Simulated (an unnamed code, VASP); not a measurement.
# CuMo5 (Mo(110), 5 layers, one monolayer of Cu on longbridge sites) in two plane-wave programs, part 2 of 2

One calculation is typed for both programs; each brings its own data sets. How far apart do they land? Of the first pair: The structure shown is the start of the unnamed-code relaxation below; VASP solves that cell, so the two are compared at the walk's first step.

VASP 6.6.1 and the unnamed code.

So far: Set-up; the unnamed code: relaxation, PBE.

## 3. VASP: single point, PBE, start cell, pair 1

Level of this step: PBE; plane waves and PAW (Mo_sv, Cu) (VASP).

The same cell, functional, mesh and smearing now go to VASP, with its own data sets.

Lines of VASP's logs that name or quote its potential files are left out.

Input file INCAR:

```
SYSTEM = CuMo5
PREC = Accurate
ENCUT = 520
EDIFF = 1E-06
NELM = 120
ISMEAR = -1
SIGMA = 0.1
LREAL = .FALSE.
ALGO = Normal
GGA = PE
NBANDS = 50
LASPH = .TRUE.
LORBIT = 11
LWAVE = .FALSE.
LCHARG = .FALSE.
ISIF = 2
LDIPOL = .TRUE.
IDIPOL = 3
DIPOL = 0.5 0.5 0.497
LVHAR = .TRUE.
GGA_COMPAT = .FALSE.
NELMDL = -8
KPAR = 2
```

Input file POSCAR:

```
CuMo5
1.0
    2.2273863607     -1.5750000000      0.0000000000
    2.2273863607      1.5750000000      0.0000000000
    0.0000000000      0.0000000000     27.9095454430
Mo Cu
5 1
Direct
    0.9999999190      0.9999999190      0.2973892935
    0.4999999190      0.4999999190      0.3771966126
    0.9999999190      0.9999999190      0.4570039676
    0.4999999190      0.4999999190      0.5368112867
    0.9999999190      0.9999999190      0.6166186058
    0.4999999190      0.4999999190      0.7021539652
```

Input file KPOINTS:

```
Automatic mesh
0
Gamma
10 10 1
0 0 0
```

The projector-augmented-wave data sets are Mo_sv and Cu (PBE family, release 64).

Launch:

```console
$ mpirun -np 2 vasp_std
```

Numbers of over 12 decimals in the logs are rounded to 6 here.

The program printed:

```text
[banner, memory and clock lines left out]
running    2 mpi-ranks, on    1 nodes
 distrk:  each k-point on    1 cores,    2 groups
 distr:  one band on    1 cores,    1 groups

 POSCAR found type information on POSCAR MoCu
 POSCAR found :  2 types and       6 ions
 LDA part: xc-table for (Slater+PW92), standard interpolation
 POSCAR, INCAR and KPOINTS ok, starting setup
 FFT: planning ... GRIDC
 FFT: planning ... GRID_SOFT
 FFT: planning ... GRID
 WAVECAR not read
 entering main loop
       N       E                     dE             d eps       ncg     rms          rms(c)
DAV:   1     0.106496120053E+04    0.10650E+04   -0.47582E+04  3916   0.165E+03
DAV:   2     0.730413494676E+01   -0.10577E+04   -0.10194E+04  3478   0.505E+02
DAV:   3    -0.582275533910E+02   -0.65532E+02   -0.59872E+02  4036   0.133E+02
DAV:   4    -0.627889883244E+02   -0.45614E+01   -0.43352E+01  4728   0.293E+01
DAV:   5    -0.630509530602E+02   -0.26196E+00   -0.25025E+00  4184   0.501E+00
DAV:   6    -0.630820171202E+02   -0.31064E-01   -0.29422E-01  5024   0.150E+00
DAV:   7    -0.630848490039E+02   -0.28319E-02   -0.27432E-02  4136   0.246E-01
DAV:   8    -0.630853504022E+02   -0.50140E-03   -0.49062E-03  4024   0.715E-02    0.442E+01
DAV:   9    -0.880031857103E+03   -0.81695E+03   -0.81806E+03  5870   0.596E+02    0.749E+01
DAV:  10    -0.118622022386E+03    0.76141E+03   -0.10372E+04  5430   0.256E+02    0.882E+01
DAV:  11    -0.905285344525E+02    0.28093E+02   -0.96476E+02  4216   0.127E+02    0.352E+01
DAV:  12    -0.670993563388E+02    0.23429E+02   -0.19835E+02  4164   0.524E+01    0.183E+01
DAV:  13    -0.605237562796E+02    0.65756E+01   -0.38254E+01  4272   0.249E+01    0.102E+01
DAV:  14    -0.586618062115E+02    0.18620E+01   -0.10026E+01  4344   0.285E+01    0.649E+00
[...]
DAV:  38    -0.560594652768E+02   -0.16768E-05   -0.39306E-06  2728   0.921E-03    0.125E-02
DAV:  39    -0.560594679049E+02   -0.26281E-05   -0.21108E-06  2420   0.900E-03    0.871E-03
DAV:  40    -0.560594727978E+02   -0.48929E-05   -0.14017E-06  2284   0.645E-03    0.690E-03
DAV:  41    -0.560594742311E+02   -0.14333E-05   -0.35589E-07  2014   0.341E-03    0.551E-03
DAV:  42    -0.560594757775E+02   -0.15464E-05   -0.58916E-07  2120   0.284E-03    0.351E-03
DAV:  43    -0.560594773326E+02   -0.15552E-05   -0.39144E-07  1958   0.652E-03    0.229E-03
DAV:  44    -0.560594783960E+02   -0.10634E-05   -0.24928E-07  1902   0.181E-03    0.150E-03
DAV:  45    -0.560594789565E+02   -0.56052E-06   -0.93140E-08  1792   0.142E-03
   1 F= -.56059479E+02 E0= -.55975729E+02  d E =-.167499E+00
```

From OUTCAR (step 3):

```text
ion  position               nearest neighbor table
   1  1.000  1.000  0.297-   2 2.73   2 2.73   2 3.15   2 3.15
   2  0.500  0.500  0.377-   1 2.73   1 2.73   3 2.73   3 2.73   1 3.15   1 3.15   3 3.15   3 3.15

  LATTYP: Found a base centered orthorhombic cell.
 ALAT       =     3.1500000000
 B/A-ratio  =     1.4142135623
 C/A-ratio  =     8.8601731565

 Subroutine GETGRP returns: Found  4 space group operations
 (whereof  4 operations were pure point group operations)

The static configuration has the point symmetry C_2v.

 Found     31 irreducible k-points:

   k-points           NKPTS =     31   k-points in BZ     NKDIM =     31   number of bands    NBANDS=     50

   dimension x,y,z NGX =    20 NGY =   20 NGZ =  210
   dimension x,y,z NGXF=    40 NGYF=   40 NGZF=  420

   ENCUT  =  520.0 eV  38.22 Ry    6.18 a.u.   5.07  5.07 51.89*2*pi/ulx,y,z

   NELECT =      81.0000    total number of electrons

 k-points in reciprocal lattice and weights: Automatic mesh
   0.00000000  0.00000000  0.00000000       0.010
   0.10000000  0.00000000  0.00000000       0.040
   0.20000000  0.00000000  0.00000000       0.040
   0.30000000  0.00000000  0.00000000       0.040
   0.40000000  0.00000000  0.00000000       0.040
   0.50000000  0.00000000  0.00000000       0.020
   0.10000000  0.10000000  0.00000000       0.020
   0.20000000  0.10000000  0.00000000       0.040
   0.30000000  0.10000000  0.00000000       0.040
[...]
-0.40000000  0.40000000  0.00000000       0.020
   0.50000000  0.50000000  0.00000000       0.010

 dipolmoment           0.000000      0.000000     -0.009531 electrons x Angstroem

 average (electrostatic) potential at core
       1 -78.5670       2 -78.7835       3 -78.7364       4 -78.7119       5 -78.6204
       6 -67.6344

 E-fermi :   3.0928

 k-point     1 :       0.0000    0.0000    0.0000
  band No.  band energies     occupation
    ...
     38       1.6679      2.00000
     39       1.8484      1.99999
     40       2.0552      1.99994
     41       2.5664      1.98970
     42       3.0316      1.29672
     43       3.4517      0.05375
     44       4.1820      0.00004
     45       4.3138      0.00001
     46       4.3408      0.00001
     47       4.4265      0.00000
    ...

 k-point     2 :       0.1000    0.0000    0.0000
  band No.  band energies     occupation
    ...
     38       1.5617      2.00000
     39       1.9450      1.99998
     40       2.0517      1.99994
     41       2.4768      1.99578
     42       2.9842      1.49505
     43       3.4256      0.06923
     44       3.5685      0.01703
     45       4.0638      0.00012
     46       4.1183      0.00007
     47       4.4437      0.00000
    ...

 k-point     3 :       0.2000    0.0000    0.0000
  band No.  band energies     occupation
    ...
     38       1.4036      2.00000
     39       1.6256      2.00000
     40       2.0848      1.99992
     41       2.3660      1.99861
     42       2.9983      1.44000
     43       3.5045      0.03205
     44       4.0222      0.00018
     45       4.0558      0.00013
     46       4.2143      0.00003
     47       4.2909      0.00001
    ...

  Total       -4.3418822     -3.4292778     -3.2827011      0.0000000      0.0000000      0.0000000
  in kB      -35.5246447    -28.0578491    -26.8585805      0.0000000      0.0000000      0.0000000
  external PRESSURE =     -30.1470248 kB  Pullay stress =       0.0000000 kB

  energy-cutoff  :      520.00
  volume of cell :      195.82
      direct lattice vectors                 reciprocal lattice vectors
     2.227386361 -1.575000000  0.000000000     0.224478343 -0.317460317  0.000000000
     2.227386361  1.575000000  0.000000000     0.224478343  0.317460317  0.000000000
     0.000000000  0.000000000 27.909545443     0.000000000  0.000000000  0.035830035

 POSITION                                       TOTAL-FORCE (eV/Angst)
 -----------------------------------------------------------------------------------
      4.45477      0.00000      8.30000        -0.000000      0.000000      0.492465
      2.22739      0.00000     10.52739         0.000000      0.000000     -0.655714
      4.45477      0.00000     12.75477         0.000000      0.000000      0.004292
      2.22739      0.00000     14.98216         0.000000      0.000000      0.436878
      4.45477      0.00000     17.20954         0.000000      0.000000      0.665080
      2.22739      0.00000     19.59680         0.000000      0.000000     -0.943001
 -----------------------------------------------------------------------------------
    total drift:                                0.003130      0.000000      0.000310

  FREE ENERGIE OF THE ION-ELECTRON SYSTEM (eV)
  ---------------------------------------------------
  free  energy   TOTEN  =       -56.0594789565 eV

  energy  without entropy=      -55.8919798607  energy(sigma->0) =      -55.97572941

 vacuum level on the upper side and lower side of the slab         7.522         7.767

 total charge
# of ion       s       p       d       tot
------------------------------------------
    1        2.371   6.126   3.890  12.387
    2        2.380   6.204   3.905  12.490
    3        2.381   6.205   3.915  12.500
    4        2.379   6.205   3.911  12.495
    5        2.355   6.153   3.877  12.386
    6        0.402   0.200   9.190   9.793
--------------------------------------------------
tot         12.268  31.093  28.688  72.050

[... 3 further parts left out ...]
```

## 4. Differences

Known differences besides the potentials themselves: the data sets hold 89 valence electrons in the unnamed code (on its default PAW (the set named soft_2) files) and 81 in VASP; the cutoff is 420 eV in the unnamed code and 520 eV in VASP. Total energies have different zeros and are not compared.

Forces (eV/Å; atoms numbered as in POSCAR):

| atom | unnamed code x, y, z | VASP x, y, z |
| --- | --- | --- |
| Mo1 | 0.000, 0.000, 0.513 | 0.000, 0.000, 0.492 |
| Mo2 | 0.000, 0.000, -0.651 | 0.000, 0.000, -0.656 |
| Mo3 | 0.000, 0.000, 0.004 | 0.000, 0.000, 0.004 |
| Mo4 | 0.000, 0.000, 0.436 | 0.000, 0.000, 0.437 |
| Mo5 | 0.000, 0.000, 0.660 | 0.000, 0.000, 0.665 |
| Cu6 | 0.000, 0.000, -0.961 | 0.000, 0.000, -0.943 |

The forces differ by 6.7 meV/Å r.m.s., which is 1.9 % of the r.m.s. force of 0.349 eV/Å (both taken over all components). Where the cell holds vacuum, a pressure given here is an average over it and none of the material.

## 5. The unnamed code: relaxation, PBE

This run makes the geometry at which the two programs are then compared.

The structure compared here is the end of the unnamed-code relaxation.

This is the run of step 2 again, met here at its other cell.

## 6. VASP: single point, PBE, relaxed atoms in a fixed cell, pair 2

The same cell, functional, mesh and smearing now go to VASP, with its own data sets.

INCAR is that of step 3.

Input file POSCAR:

```
CuMo5
1.0
    2.2273863607     -1.5750000000      0.0000000000
    2.2273863607      1.5750000000      0.0000000000
    0.0000000000      0.0000000000     27.9095454430
Mo Cu
5 1
Direct
    0.0000000000      0.0000000000      0.2973892935
    0.5000000000      0.5000000000      0.3771966255
    0.0000000000      0.0000000000      0.4570039576
    0.5000000000      0.5000000000      0.5375454573
    0.0000000000      0.0000000000      0.6163926737
    0.5000000000      0.5000000000      0.6902014524
```

KPOINTS is that of step 3.

Launch:

```console
$ mpirun -np 2 vasp_std
```

The program printed:

```text
[... set-up lines as in an earlier step ...]
 entering main loop
       N       E                     dE             d eps       ncg     rms          rms(c)
DAV:   1     0.108079045416E+04    0.10808E+04   -0.47501E+04  3900   0.165E+03
DAV:   2     0.107938822846E+02   -0.10700E+04   -0.10299E+04  3450   0.510E+02
DAV:   3    -0.580226036182E+02   -0.68816E+02   -0.63041E+02  4008   0.136E+02
DAV:   4    -0.626212099770E+02   -0.45986E+01   -0.43757E+01  4768   0.299E+01
[...]
DAV:  39    -0.562457809101E+02   -0.48147E-05   -0.40081E-06  2906   0.941E-03    0.324E-02
DAV:  40    -0.562457852474E+02   -0.43373E-05   -0.25586E-05  3390   0.253E-02    0.164E-02
DAV:  41    -0.562457862318E+02   -0.98441E-06   -0.83750E-06  3282   0.121E-02
   1 F= -.56245786E+02 E0= -.56161864E+02  d E =-.167844E+00
```

From OUTCAR (step 6):

```text
  Total       -3.5170959     -1.5203270     -0.5885765      0.0000000      0.0000000      0.0000000
  in kB      -28.7763640    -12.4390931     -4.8156469      0.0000000      0.0000000      0.0000000
  external PRESSURE =     -15.3437013 kB  Pullay stress =       0.0000000 kB

 POSITION                                       TOTAL-FORCE (eV/Angst)
 -----------------------------------------------------------------------------------
      0.00000      0.00000      8.30000         0.000000      0.000000      0.493986
      2.22739      0.00000     10.52739        -0.000000      0.000000     -0.651912
      0.00000      0.00000     12.75477         0.000000      0.000000      0.126128
      2.22739      0.00000     15.00265        -0.000000      0.000000     -0.000285
      0.00000      0.00000     17.20324         0.000000      0.000000      0.000596
      2.22739      0.00000     19.26321         0.000000      0.000000      0.031488
 -----------------------------------------------------------------------------------
    total drift:                                0.000000     -0.000000      0.004463

  FREE ENERGIE OF THE ION-ELECTRON SYSTEM (eV)
  ---------------------------------------------------
  free  energy   TOTEN  =       -56.2457862318 eV

  energy  without entropy=      -56.0779424765  energy(sigma->0) =      -56.16186435

[... 2 parts as in an earlier step ...]

[... 1 further part left out ...]
[key lines of the parts left out:]
E-fermi :   3.1166
```

## 7. Differences

What differs besides the data sets and the points named for the pairs above, as far as they apply: the data sets hold 89 valence electrons in the unnamed code (on its default PAW (the set named soft_2) files) and 81 in VASP. Total energies have different zeros and are not compared.

The two programs side by side:

| quantity | unnamed code | VASP | difference |
| --- | --- | --- | --- |
| work function, lower of the two faces (eV) | 4.34 | 4.32 | +0.03 |
| work function, higher of the two faces (eV) | 4.68 | 4.68 | 0.00 |

Forces (eV/Å; atoms numbered as in POSCAR):

| atom | unnamed code x, y, z | VASP x, y, z |
| --- | --- | --- |
| Mo1 | 0.000, 0.000, 0.516 | 0.000, 0.000, 0.494 |
| Mo2 | 0.000, 0.000, -0.648 | 0.000, 0.000, -0.652 |
| Mo3 | 0.000, 0.000, 0.125 | 0.000, 0.000, 0.126 |
| Mo4 | 0.000, 0.000, 0.001 | 0.000, 0.000, 0.000 |
| Mo5 | 0.000, 0.000, 0.004 | 0.000, 0.000, 0.001 |
| Cu6 | 0.000, 0.000, 0.003 | 0.000, 0.000, 0.031 |

The forces differ by 8.6 meV/Å r.m.s., which is 4.4 % of the r.m.s. force of 0.195 eV/Å (both taken over all components). Where the cell holds vacuum, a pressure given here is an average over it and none of the material.

## 8. Summary of results

```
r.m.s. force difference (single point, PBE, start cell, pair 1)                    : 1.9 % of the r.m.s. force
r.m.s. force difference (single point, PBE, relaxed atoms in a fixed cell, pair 2) : 8.6 meV/Å
```

The r.m.s. force difference is 8.6 meV/Å (single point, PBE, relaxed atoms in a fixed cell, pair 2), within the 12 meV/Å picked in this series as the mark of a large difference. The data sets hold unlike numbers of valence electrons (89 in the unnamed code and 81 in VASP), so part of the differences may come from the potentials. How closely two codes agree says nothing of how well the functional describes the real material.

[Lines on the potential files, build, host, timing and source positions are cut from VASP's logs without a mark.]

[Logs are printed without paths, hosts, clocks, repeated set-up lines and the standing remarks that a program may print on its own settings, such as how far it seeks lower states.]

[Hosts, paths, dates, database ids (printed as entryN), source tags and the programs' standing remarks are cut or masked in the printed files.]

[VASP runs that did not converge can be left out without a line of their own.]
